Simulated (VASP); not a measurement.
# DyBe2F2 (P6/mmm) in VASP: a series of runs, part 2 of 2

VASP 6.6.1. The steps go on from the part before.

### 3 Single point, PBE

This run uses another cell than the first one, of 22.08 Å³/atom.

INCAR reads:

```
PREC = Accurate
ENCUT = 600
EDIFF = 1E-6
ISMEAR = 0
SIGMA = 0.1
LREAL = F
LASPH = T
NELM = 200
ALGO = Normal
ISIF = 2
LWAVE = F
LCHARG = F
GGA = PE
NBANDS = 22
GGA_COMPAT = F
LMAXMIX = 6
```

KPOINTS reads:

```
regular mesh
0
Gamma
  12 12 6
```

POSCAR reads:

```
DyBe2F2
1.0
    3.9769418729      0.0000000000      0.0000000000
   -1.9884709365      3.4441326913      0.0000000000
    0.0000000000      0.0000000000      8.0588709008
Dy Be F
1 2 2
Direct
    0.0000000000      0.0000000000      0.5000000000
    0.0000000000      0.0000000000      0.8679878642
    0.0000000000      0.0000000000      0.1320121358
    0.3333333333      0.6666666667      0.5000000000
    0.6666666667      0.3333333333      0.5000000000
```

Potentials or basis: VASP PAW PBE potentials, release 64 (Dy_3, Be, F), 4f in core.

Started as:

```bash
> cat potpaw_PBE.64/Dy_3/POTCAR potpaw_PBE.64/Be/POTCAR potpaw_PBE.64/F/POTCAR > POTCAR
> mpirun -np 1 vasp_std > vasp.out
```

OUTCAR:

```text
PREC = Accurate
   ENCUT = 600
   EDIFF = 1E-6
   ISMEAR = 0
   LREAL = F
   LASPH = T
   NELM = 200
   ISIF = 2
   GGA = PE

 ion  position               nearest neighbor table
   1  0.000  0.000  0.500-   4 2.30   5 2.30   5 2.30   4 2.30   5 2.30   4 2.30   2 2.97   3 2.97

   2  0.000  0.000  0.868-   3 2.13   1 2.97
   3  0.000  0.000  0.132-   2 2.13   1 2.97
   4  0.333  0.667  0.500-   1 2.30   1 2.30   1 2.30
   5  0.667  0.333  0.500-   1 2.30   1 2.30   1 2.30

  LATTYP: Found a hexagonal cell.
 ALAT       =     3.9769418729
 C/A-ratio  =     2.0263989664

  Lattice vectors:

 A1 = (   3.9769418729,   0.0000000000,   0.0000000000)
 A2 = (  -1.9884709365,   3.4441326913,   0.0000000000)
 A3 = (   0.0000000000,   0.0000000000,   8.0588709008)

Analysis of symmetry for initial positions (statically):
=====================================================================
 Subroutine PRICEL returns:
 Original cell was already a primitive cell.

 Routine SETGRP: Setting up the symmetry group for a
 hexagonal supercell.

 Subroutine GETGRP returns: Found 24 space group operations
 (whereof 24 operations were pure point group operations)
 out of a pool of 24 trial point group operations.

The static configuration has the point symmetry D_6h.

Analysis of symmetry for dynamics (positions and initial velocities):
=====================================================================
 Subroutine PRICEL returns:
 Original cell was already a primitive cell.

 Routine SETGRP: Setting up the symmetry group for a
 hexagonal supercell.

 Subroutine GETGRP returns: Found 24 space group operations
 (whereof 24 operations were pure point group operations)
 out of a pool of 24 trial point group operations.

The dynamic configuration has the point symmetry D_6h.

 Subroutine INISYM returns: Found 24 space group operations
 (whereof 24 operations are pure point group operations),
 and found     1 'primitive' translations

----------------------------------------------------------------------------------------

                                     Primitive cell

  volume of cell :     110.3833

  direct lattice vectors                    reciprocal lattice vectors
     3.976941873  0.000000000  0.000000000     0.251449489  0.145174430  0.000000000
    -1.988470936  3.444132691  0.000000000     0.000000000  0.290348860  0.000000000
     0.000000000  0.000000000  8.058870901     0.000000000  0.000000000  0.124086862

  length of vectors
     3.976941873  3.976941873  8.058870901     0.290348860  0.290348860  0.124086862

  position of ions in fractional coordinates (direct lattice)
     0.000000000  0.000000000  0.500000000
     0.000000000  0.000000000  0.867987864
     0.000000000  0.000000000  0.132012136
     0.333333333  0.666666667  0.500000000
     0.666666667  0.333333333  0.500000000

  ion indices of the primitive-cell ions
   primitive index   ion index
                 1           1
                 2           2
                 3           3
                 4           4
                 5           5

----------------------------------------------------------------------------------------

 KPOINTS: regular mesh

Automatic generation of k-mesh.
 Grid dimensions read from file:
 generate k-points for:   12   12    6

 Generating k-lattice:

  Cartesian coordinates                     Fractional coordinates (reciprocal lattice)
     0.020954124  0.012097869  0.000000000     0.083333333  0.000000000  0.000000000
     0.000000000  0.024195738  0.000000000     0.000000000  0.083333333  0.000000000
     0.000000000  0.000000000  0.020681144     0.000000000  0.000000000  0.166666667

  Length of vectors
     0.024195738  0.024195738  0.020681144

  Shift w.r.t. Gamma in fractional coordinates (k-lattice)
     0.000000000  0.000000000  0.000000000

 Subroutine IBZKPT returns following result:
 ===========================================

 Found     76 irreducible k-points:

 Following reciprocal coordinates:
            Coordinates               Weight
  0.000000  0.000000  0.000000      1.000000
  0.083333  0.000000  0.000000      6.000000
  0.166667  0.000000  0.000000      6.000000
  0.250000  0.000000  0.000000      6.000000
  0.333333  0.000000  0.000000      6.000000
  0.416667  0.000000  0.000000      6.000000
[... 16 lines left out ...]
  0.250000  0.000000  0.166667     12.000000
  0.333333  0.000000  0.166667     12.000000
 [... further k-points ...]
   k-points           NKPTS =     76   k-points in BZ     NKDIM =     76   number of bands    NBANDS=     22
   number of dos      NEDOS =    301   number of ions     NIONS =      5
   total plane-waves  NPLWV =  65536
   dimension x,y,z NGX =    32 NGY =   32 NGZ =   64
   dimension x,y,z NGXF=    64 NGYF=   64 NGZF=  128
   ions per type =               1   2   2
   NGX,Y,Z   is equivalent  to a cutoff of  13.38, 13.38, 13.20 a.u.
   NGXF,Y,Z  is equivalent  to a cutoff of  26.75, 26.75, 26.41 a.u.
 SYSTEM =  unknown system
   PREC   = accura    normal or accurate (medium, high low for compatibility)
   ISTART =      0    job   : 0-new  1-cont  2-samecut
   ICHARG =      2    charge: 1-file 2-atom 10-const
   ISPIN  =      1    spin polarized calculation?
   LNONCOLLINEAR =      F non collinear calculations
   LSORBIT =      F    spin-orbit coupling
   LASPH  =      T    aspherical Exc in radial PAW
   ENCUT  =  600.0 eV  44.10 Ry    6.64 a.u.   7.94  7.94 16.10*2*pi/ulx,y,z
   NELM   =    200;   NELMIN=  2; NELMDL= -5     # of ELM steps
   EDIFF  = 0.1E-05   stopping-criterion for ELM
   LREAL  =      F    real-space projection
   EDIFFG = 0.1E-04   stopping-criterion for IOM
   NSW    =      0    number of steps for IOM
   IBRION =     -1    ionic relax: 0-MD 1-quasi-New 2-CG
   NFREE  =      0    steps in history (QN), initial steepest desc. (CG)
   ISIF   =      2    stress and relaxation
   ISYM   =      2    0-nonsym 1-usesym 2-fastsym
   POTIM  = 0.5000    time-step for ionic-motion
   TEBEG  =    0.0;   TEEND  =   0.0 temperature during run
   PSTRESS=    0.0 pullay stress
   NELECT =      27.0000    total number of electrons
   NUPDOWN=      -1.0000    fix difference up-down
   EMIN   =  10.00;   EMAX   =-10.00  energy-range for DOS
   EFERMI =   0.00;   METHOD = LEGACY
   ISMEAR =     0;   SIGMA  =   0.10  broadening in eV -4-tet -1-fermi 0-gaus
   EFERMI_NEDOS =   21; number of points for ismear=-14 and -15
   IALGO  =     38    algorithm
   IMIX   =      4    mixing-type and parameters
     AMIX     =   0.40;   BMIX     =  1.00
     AMIX_MAG =   1.60;   BMIX_MAG =  1.00
  volume/ion in A,a.u.               =      22.08       148.98
  Fermi-wavevector in a.u.,A,eV,Ry     =   1.023831  1.934760 14.262036  1.048230
  Thomas-Fermi vector in A             =   2.157586
   LORBIT       =      0    0 simple, 1 ext, 2 COOP (PROOUT), +10 PAW based schemes
   GGA     = PE    functional components
   LHFCALC =     F    Hartree Fock is set to
   AEXX    =    0.0000 exact exchange contribution
   IVDW    =     0    specifies the selected vdW correction
   LEPSILON=     F    determine dielectric tensor
   LRPA    =     F    only Hartree local field effects (RPA)
 non-spin polarized calculation
 Gauss-broadening in eV      SIGMA  =   0.10
  energy-cutoff  :      600.00
  volume of cell :      110.38
 maximum number of plane-waves:      3714
 NGX is ok and might be reduce to    32
   NGX = 15   NGY = 15   NGZ = 33

 number of electron      26.9999999 magnetization

 Free energy of the ion-electron system (eV)
  ---------------------------------------------------
  ext. energy  EPLUGINS =         0.00000000
  ---------------------------------------------------
  free energy    TOTEN  =       -21.05495257 eV

  energy without entropy =      -21.04065837  energy(sigma->0) =      -21.04780547

 E-fermi :   0.8845     XC(G=0):  -7.8656

 val. band max:        0.8691862869   @ k =   0.3333   0.1667   0.5000
 cond. band min:       0.8858487928   @ k =   0.3333   0.1667   0.0000
 fundamental gap:      0.0166625059
 Fermi energy:         0.8845152253

 k-point     1 :       0.0000    0.0000    0.0000
  band No.  band energies     occupation
      1     -24.4612      2.00000
      2     -23.0106      2.00000
      3     -22.6916      2.00000
      4     -22.6687      2.00000
      5     -22.6687      2.00000
      6      -7.4490      2.00000
[... 574 lines left out ...]
      6      -6.5492      2.00000
[... 14 lines left out ...]
     21       6.9506      0.00000
     22       7.0926      0.00000

 [... further k-points ...]
[... 5 lines left out ...]
  --------------------------------------------------------------------------------------
  -------------------------------------------------------------------------------------
  Total        0.2752001      0.2752001     -0.0899605     -0.0000000     -0.0000000      0.0000000
  in kB        3.9944399      3.9944399     -1.3057469     -0.0000000     -0.0000000      0.0000000
  external PRESSURE =       2.2277110 kB  Pullay stress =       0.0000000 kB

 VOLUME and BASIS-vectors are now :
 -----------------------------------------------------------------------------
  energy-cutoff  :      600.00
  volume of cell :      110.38
      direct lattice vectors                 reciprocal lattice vectors
     3.976941873  0.000000000  0.000000000     0.251449489  0.145174430  0.000000000
    -1.988470936  3.444132691  0.000000000     0.000000000  0.290348860  0.000000000
     0.000000000  0.000000000  8.058870901     0.000000000  0.000000000  0.124086862

 POSITION                                       TOTAL-FORCE (eV/Angst)
 -----------------------------------------------------------------------------------
      0.00000      0.00000      4.02944         0.000000      0.000000      0.000000
      0.00000      0.00000      6.99500         0.000000      0.000000     -0.000448
      0.00000      0.00000      1.06387         0.000000     -0.000000      0.000448
     -0.00000      2.29609      4.02944        -0.000000      0.000000      0.000000
      1.98847      1.14804      4.02944         0.000000      0.000000      0.000000
 -----------------------------------------------------------------------------------
    total drift:                               -0.000000      0.000000     -0.000000

  FREE ENERGIE OF THE ION-ELECTRON SYSTEM (eV)
  ---------------------------------------------------
  free  energy   TOTEN  =       -21.0549525673 eV

  energy  without entropy=      -21.0406583702  energy(sigma->0) =      -21.04780547
```

OSZICAR:

```text
N       E                     dE             d eps       ncg     rms          rms(c)
DAV:   1     0.208897024840E+03    0.20890E+03   -0.12610E+04  3344   0.116E+03
DAV:   2     0.232648863041E+01   -0.20657E+03   -0.19541E+03  4132   0.311E+02
DAV:   3    -0.220550542197E+02   -0.24382E+02   -0.23943E+02  4258   0.964E+01
DAV:   4    -0.228074041409E+02   -0.75235E+00   -0.75038E+00  4352   0.204E+01
DAV:   5    -0.228307408323E+02   -0.23337E-01   -0.23331E-01  4316   0.321E+00    0.223E+01
DAV:   6    -0.211143376285E+02    0.17164E+01   -0.67977E+00  4278   0.165E+01    0.165E+01
DAV:   7    -0.210694835772E+02    0.44854E-01   -0.43247E-01  4326   0.382E+00    0.762E+00
DAV:   8    -0.210550045790E+02    0.14479E-01   -0.67604E-02  4230   0.168E+00    0.787E-01
DAV:   9    -0.210549236365E+02    0.80943E-04   -0.74127E-03  4090   0.472E-01    0.294E-01
DAV:  10    -0.210549538988E+02   -0.30262E-04   -0.18423E-03  4378   0.302E-01    0.503E-02
DAV:  11    -0.210549445503E+02    0.93485E-05   -0.20249E-04  4146   0.966E-02    0.425E-02
DAV:  12    -0.210549498320E+02   -0.52817E-05   -0.17548E-05  4622   0.252E-02    0.636E-03
DAV:  13    -0.210549525572E+02   -0.27252E-05   -0.45989E-06  3920   0.144E-02    0.220E-03
DAV:  14    -0.210549525673E+02   -0.10153E-07   -0.56335E-07  2812   0.602E-03
   1 F= -.21054953E+02 E0= -.21047805E+02  d E =-.142942E-01
```

stdout:

```text
POSCAR found type information on POSCAR DyBeF
 POSCAR found :  3 types and       5 ions
 scaLAPACK will be used
 LDA part: xc-table for (Slater+PW92), standard interpolation
 POSCAR, INCAR and KPOINTS ok, starting setup
 FFT: planning ... GRIDC
 FFT: planning ... GRID_SOFT
 FFT: planning ... GRID
 WAVECAR not read
 entering main loop
```

It took 2.2 min on 1 thread of Intel Xeon Platinum 8488C (Sapphire Rapids), shared host; peak memory 0.4 GiB.

Results:

```yaml
Free_energy: -21.0550 eV
Pressure: 0.2 GPa
Band_gap_on_the_k_mesh: zero (an odd number of electrons rules out a gap without spin polarisation)
```

Caveat: spin-orbit coupling is left out, which moves the levels of the heavy elements; the 4f electrons are frozen in the core, so they carry no moment and show no levels; an odd number of electrons without spin polarisation forces a metal; a magnetic or distorted state may lie lower; the run has no spin polarisation.

### 4 Relaxation of cell and atoms, PBE

This run uses another cell than the first one, of 22.09 Å³/atom.

INCAR reads:

```
SYSTEM = DyBe2F2
ALGO = Normal
EDIFF = 1E-7
EDIFFG = -0.01
ENCUT = 600
GGA = PE
GGA_COMPAT = .FALSE.
IBRION = 2
ISIF = 3
ISMEAR = 0
LASPH = .TRUE.
LCHARG = .FALSE.
LMAXMIX = 6
LREAL = .FALSE.
LWAVE = .FALSE.
NELM = 200
NELMIN = 4
NSW = 100
PREC = Accurate
SIGMA = 0.1
```

KPOINTS reads:

```
k-points
0
G
  12 12 6
  0 0 0
```

POSCAR reads:

```
DyBe2F2
1.0
    3.9858959891      0.0000000000      0.0000000000
   -1.9929479946      3.4518871834      0.0000000000
    0.0000000000      0.0000000000      8.0259765484
Dy Be F
1 2 2
Direct
    0.0000000000      0.0000000000      0.5000000000
    0.0000000000      0.0000000000      0.8679685501
    0.0000000000      0.0000000000      0.1320314499
    0.3333333333      0.6666666667      0.5000000000
    0.6666666667      0.3333333333      0.5000000000
```

Started as:

```bash
> cat potpaw_PBE.64/Dy_3/POTCAR potpaw_PBE.64/Be/POTCAR potpaw_PBE.64/F/POTCAR > POTCAR
> mpirun -np 1 vasp_std > vasp.out
```

It took 3.5 min on 1 thread of Intel Xeon Platinum 8488C (Sapphire Rapids), shared host; peak memory 0.38 GiB.

It converged, with:

```yaml
Free_energy: -21.0558 eV
Relaxed_volume: 22.15 Å³/atom
Relaxed_cell: a = 3.987 Å, b = 3.987 Å, c = 8.046 Å, α = 90.00°, β = 90.00°, γ = 120.00°
Space_group_after_relaxing_to_0.1_Å: P6/mmm (No. 191)
Energy_gained_by_relaxing: 0.0 meV/atom
Ionic_steps: 3
Pressure_after_relaxing: 0.0 GPa
Largest_force_after_relaxing: 0.007 eV/Å
Band_gap_on_the_k_mesh: zero (an odd number of electrons rules out a gap without spin polarisation)
```

Forces in eV/Å, atoms in the order of the input:
```
Dy   0.000  0.000  0.000
Be   0.000  0.000  0.007
Be   0.000  0.000 -0.007
F    0.000  0.000  0.000
F    0.000  0.000  0.000
```

Step by step:
| step | energy change (eV) | largest force (eV/Å) | pressure (GPa) | volume (Å³) |
| --- | --- | --- | --- | --- |
| 1 | 0.0000 | 0.0156 | 0.09 | 110.43 |
| 2 | -0.0002 | 0.0023 | 0.03 | 110.63 |
| 3 | -0.0002 | 0.0069 | 0.00 | 110.77 |

Final structure:
```cif
data_structure
_symmetry_space_group_name_H-M 'P 1'
_symmetry_Int_Tables_number 1
_cell_length_a 3.9869
_cell_length_b 3.9869
_cell_length_c 8.0465
_cell_angle_alpha 90.000
_cell_angle_beta 90.000
_cell_angle_gamma 120.000
_cell_volume 110.77
loop_
_atom_site_label
_atom_site_type_symbol
_atom_site_fract_x
_atom_site_fract_y
_atom_site_fract_z
_atom_site_occupancy
Dy1 Dy 0.00000 0.00000 0.50000 1
Be1 Be 0.00000 0.00000 0.86781 1
Be2 Be 0.00000 0.00000 0.13219 1
F1 F 0.33333 0.66667 0.50000 1
F2 F 0.66667 0.33333 0.50000 1
```

Levels at points of the mesh, in eV from the Fermi level:
| k point | band 11 | band 12 | band 13 | band 14 | band 15 | band 16 |
| --- | --- | --- | --- | --- | --- | --- |
| (0.00, 0.00, 0.00) | -4.48 | -4.47 | -1.45 | -1.06 | 3.20 | 3.20 |
| (0.50, 0.00, 0.00) | -5.25 | -2.85 | -0.50 | -0.24 | 0.00 | 1.57 |
| (0.00, 0.00, 0.50) | -4.48 | -4.19 | -2.72 | 0.57 | 2.83 | 2.83 |
| (0.50, 0.00, 0.50) | -5.25 | -2.67 | -1.32 | -0.45 | 1.34 | 1.76 |

Caveat: spin-orbit coupling is left out, which moves the levels of the heavy elements; the 4f electrons are frozen in the core, so they carry no moment and show no levels; an odd number of electrons without spin polarisation forces a metal; a magnetic or distorted state may lie lower; the run has no spin polarisation. Spin polarisation is off, so any magnetic state and its effect on volume and gap are missing.

### 5 Overview

| task | cell | k mesh | gap on the mesh (eV) | pressure (GPa) | relaxed volume (Å³/atom) | largest force (eV/Å) |
| --- | --- | --- | --- | --- | --- | --- |
| relaxation of cell and atoms | relaxed from a = 3.773, b = 3.773, c = 5.296 Å, angles 90.0, 90.0, 120.0°, 5 atoms, atomic positions A | 6 × 6 × 4 | none | -0.1 | 20.12 | 0.02 |
| single point | a = 3.977, b = 3.977, c = 8.059 Å, angles 90.0, 90.0, 120.0°, 5 atoms, atomic positions B | 12 × 12 × 6 | none | 0.2 | - | - |
| relaxation of cell and atoms | relaxed from a = 3.986, b = 3.986, c = 8.026 Å, angles 90.0, 90.0, 120.0°, 5 atoms, atomic positions B | 12 × 12 × 6 | none | 0.0 | 22.15 | 0.01 |

Alike in all rows: level PBE; potentials or basis VASP PAW PBE potentials, release 64 (Dy_3, Be, F), 4f in core; no spin polarisation; cutoff (eV) 600; smearing gaussian 0.1 eV.

Caveats: spin-orbit coupling is left out, which moves the levels of the heavy elements; the 4f electrons are frozen in the core, so they carry no moment and show no levels; an odd number of electrons without spin polarisation forces a metal; a magnetic or distorted state may lie lower; the run has no spin polarisation; the volume moved by over 15 % at a fixed basis, so the end points are rough (at least some runs).

Total energies depend on the potentials used, so only differences within one code and one set of settings carry meaning.

The gap in the log of VASP goes by the Fermi energy; the results here count the filled bands.